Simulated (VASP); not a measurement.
```
CELL_PARAMETERS angstrom
      3.90067     0.00000     0.00000
      0.00000     3.90067     0.00000
      0.00000     0.00000     3.90067
ATOMIC_POSITIONS crystal
  Sr 0.00000 0.00000 0.00000
  Ti 0.50000 0.50000 0.50000
  O  0.50000 0.00000 0.50000
  O  0.00000 0.50000 0.50000
  O  0.50000 0.50000 0.00000
```

Level of theory: AM05 GGA, VASP's PBE PAW potentials (set 64) (plane waves; VASP 6.6.1). Settings: 520 eV cut-off, 6×6×6 Γ-centred mesh, tetrahedra with Blöchl corrections, potentials Sr_sv Ti_sv O.

**Question.** Tabulate the total density of states (states/eV per cell) against energy (eV; zero at the valence-band maximum or, without a gap, the Fermi level).

**Answer.** 
```
E (eV)  DOS (states/eV)
------  ---------------
-9.88              0.00
-9.52              0.00
-9.16              0.00
-8.68              0.00
-8.32              0.00
-7.96              0.00
-7.60              0.00
-7.12              0.00
-6.76              0.00
-6.40              0.00
-6.04              0.00
-5.56              0.00
-5.20              0.00
-4.84              0.00
-4.48              2.68
-4.12              4.06
-3.64              4.53
-3.28              4.99
-2.92              7.52
-2.56              2.51
-2.08              3.05
-1.72              1.29
-1.36              3.91
-1.00              7.16
-0.52              2.60
-0.16              1.39
0.20               0.00
0.56               0.00
0.92               0.00
1.40               0.00
1.76               0.00
2.12               0.54
2.48               1.69
2.96               1.80
3.32               2.62
3.68               5.68
4.04               3.29
4.52               0.51
4.88               0.91
5.24               1.26
```
Within 2 eV below the valence-band maximum the largest weight inside VASP's projection spheres is O p.

The compound is SrTiO3 in the cubic perovskite structure, the ideal cubic form; the compound distorts at low or room temperature. It was relaxed first.
